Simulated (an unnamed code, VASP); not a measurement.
# SnTe (puckered SnTe bilayer, AB) in two plane-wave programs, part 2 of 2

One calculation is typed for both programs; each brings its own data sets. How far apart do they land? Of the first pair: The structure shown is the start of the unnamed-code relaxation below; VASP solves that cell, so the two are compared at the walk's first step.

VASP 6.6.1 and the unnamed code.

So far: The structure; the unnamed code: relaxation, LDA; VASP: single point, LDA, start cell, pair 1.

## (4) Side by side

Known differences besides the potentials themselves: the two LDA forms differ slightly; the unnamed code cuts the interaction across the vacuum, VASP repeats the sheet with a dipole correction (LDIPOL); the data sets hold 120 valence electrons in the unnamed code (on its default PAW (the set named soft_2) files) and 80 in VASP; the cutoff is 420 eV in the unnamed code and 400 eV in VASP; VASP's log shows a relativistic correction to its local exchange, the unnamed code's none. Total energies have different zeros and are not compared.

Forces (eV/Å; atoms numbered as in POSCAR):

```csv
atom,"unnamed code x, y, z","VASP x, y, z"
Sn1,"-0.850, 0.000, 0.137","-0.872, 0.000, 0.114"
Sn2,"-0.746, 0.000, 0.114","-0.764, 0.000, 0.138"
Sn3,"-0.746, 0.000, -0.114","-0.764, 0.000, -0.138"
Sn4,"-0.850, 0.000, -0.137","-0.872, 0.000, -0.114"
Te5,"0.820, 0.000, 0.072","0.841, 0.000, 0.057"
Te6,"0.776, 0.000, -0.171","0.795, 0.000, -0.155"
Te7,"0.776, 0.000, 0.171","0.795, 0.000, 0.155"
Te8,"0.820, 0.000, -0.072","0.841, 0.000, -0.057"
```

The forces differ by 16 meV/Å r.m.s., which is 3.4 % of the r.m.s. force of 0.478 eV/Å (both taken over all components). Where the cell holds vacuum, a pressure given here is an average over it and none of the material.

## (5) the unnamed code: relaxation, LDA

This run makes the geometry at which the two programs are then compared.

The structure compared here is the end of the unnamed-code relaxation.

This is the run of step 2 again, met here at its other cell.

## (6) VASP: single point, LDA, relaxed cell, pair 2

The same cell, functional (in two slightly different forms), mesh and smearing now go to VASP, with its own data sets.

INCAR

```
SYSTEM = SnTe
PREC = Accurate
ENCUT = 400
EDIFF = 1E-06
NELM = 120
ISMEAR = -1
SIGMA = 0.05
LREAL = .FALSE.
ALGO = Normal
GGA = CA
NBANDS = 49
LORBIT = 11
LWAVE = .FALSE.
LCHARG = .FALSE.
ISIF = 2
LDIPOL = .TRUE.
IDIPOL = 3
DIPOL = 0.5 0.5 0.5
LVHAR = .TRUE.
LASPH = .TRUE.
GGA_COMPAT = .FALSE.
EFERMI = MIDGAP
NELMDL = -8
KPAR = 2
```

POSCAR

```
SnTe
1.0
    4.4842619333      0.0000000000      0.0000000000
    0.0000000000      4.4112854889      0.0000000000
    0.0000000000      0.0000000000     48.9616000003
Sn Te
4 4
Direct
    0.0133671746      0.0000000000      0.4102141490
    0.5111496567      0.5000000000      0.4673464493
    0.0111496567      0.5000000000      0.5326535507
    0.5133671746      0.0000000000      0.5897858510
    0.4881832774      0.5000000000      0.4082385683
    0.9872998912      0.0000000000      0.4687391518
    0.4872998912      0.0000000000      0.5312608482
    0.9881832774      0.5000000000      0.5917614317
```

KPOINTS

```
Automatic mesh
0
Gamma
8 8 1
0 0 0
```

PAW data sets: Sn_d and Te (LDA family, release 64).

Launch:

```bash
> mpirun -np 2 vasp_std
```

Numbers of over 12 decimals in the logs are rounded to 6 here.

The log of the run:

```text
[... set-up lines as in an earlier step ...]
 entering main loop
       N       E                     dE             d eps       ncg     rms          rms(c)
DAV:   1     0.557220963881E+03    0.55722E+03   -0.29996E+04  3114   0.108E+03
DAV:   2     0.259141080905E+02   -0.53131E+03   -0.52060E+03  2982   0.273E+02
DAV:   3    -0.319868429493E+02   -0.57901E+02   -0.56843E+02  2951   0.112E+02
DAV:   4    -0.347512627234E+02   -0.27644E+01   -0.27449E+01  3141   0.272E+01
[...]
DAV:  28    -0.345075934085E+02   -0.20391E-05   -0.36367E-08  1669   0.907E-04    0.726E-04
DAV:  29    -0.345075959161E+02   -0.25076E-05   -0.75895E-08  1495   0.731E-04    0.168E-04
DAV:  30    -0.345075965445E+02   -0.62848E-06   -0.13431E-08  1572   0.464E-04
   1 F= -.34507597E+02 E0= -.34507163E+02  d E =-.867183E-03
```

OUTCAR, selected parts (step 6):

```text
  Total        0.0792931      0.0828979      0.1692601      0.0000000      0.0000000      0.0000000
  in kB        0.1311699      0.1371331      0.2799971      0.0000000      0.0000000      0.0000000
  external PRESSURE =       0.1827667 kB  Pullay stress =       0.0000000 kB

 POSITION                                       TOTAL-FORCE (eV/Angst)
 -----------------------------------------------------------------------------------
      0.05994      0.00000     20.08474        -0.007529      0.000000     -0.023318
      2.29213      2.20564     22.88203        -0.005026      0.000000      0.024793
      0.05000      2.20564     26.07957        -0.005026      0.000000     -0.024793
      2.30207      0.00000     28.87686        -0.007529      0.000000      0.023318
      2.18914      2.20564     19.98801         0.006912      0.000000     -0.020357
      4.42731      0.00000     22.95022         0.005643      0.000000      0.020547
      2.18518      0.00000     26.01138         0.005643      0.000000     -0.020547
      4.43127      2.20564     28.97359         0.006912      0.000000      0.020357
 -----------------------------------------------------------------------------------
    total drift:                               -0.004023      0.000000      0.000007

  FREE ENERGIE OF THE ION-ELECTRON SYSTEM (eV)
  ---------------------------------------------------
  free  energy   TOTEN  =       -34.5075965445 eV

  energy  without entropy=      -34.5067293618  energy(sigma->0) =      -34.50716295

[... 1 part as in an earlier step ...]

[... 2 further parts left out ...]
[key lines of the parts left out:]
E-fermi :  -1.2667
```

## (7) Side by side

What differs besides the data sets and the points named for the pairs above, as far as they apply: the data sets hold 120 valence electrons in the unnamed code (on its default PAW (the set named soft_2) files) and 80 in VASP. Total energies have different zeros and are not compared.

Compared:

```csv
quantity,unnamed code,VASP,difference
gap on the k mesh (eV),0.395,0.373,+0.022
```

The largest component of a force difference here is 25 meV/Å. A gap on the mesh is an upper bound, since the band edges may lie between its points. Where the cell holds vacuum, a pressure given here is an average over it and none of the material.

## (8) What came out

| Property | Result |
| --- | --- |
| r.m.s. force difference (single point, LDA, start cell, pair 1) | 3.4 % of the r.m.s. force |
| r.m.s. force difference (single point, LDA, relaxed cell, pair 2) | 13 meV/Å |

What this shows: The r.m.s. force difference is 3.4 % of the r.m.s. force (single point, LDA, start cell, pair 1), beyond the 3 % picked in this series as the mark of a large difference. The data sets hold unlike numbers of valence electrons (120 in the unnamed code and 80 in VASP), so part of the differences may come from the potentials. What causes the difference of the single point, LDA, start cell, pair 1 pair stays open here. What causes the difference of the single point, LDA, relaxed cell, pair 2 pair stays open here. Such differences can come from data sets, numerical settings and the points named under the comparisons, not from the functional's error against experiment.

[Lines on the potential files, build, host, timing and source positions are cut from VASP's logs without a mark.]

[Logs are printed without paths, hosts, clocks, repeated set-up lines and the standing remarks that a program may print on its own settings, such as how far it seeks lower states.]

[Hosts, paths, dates, database ids (printed as entryN), source tags and the programs' standing remarks are cut or masked in the printed files.]

[VASP runs that did not converge can be left out without a line of their own.]
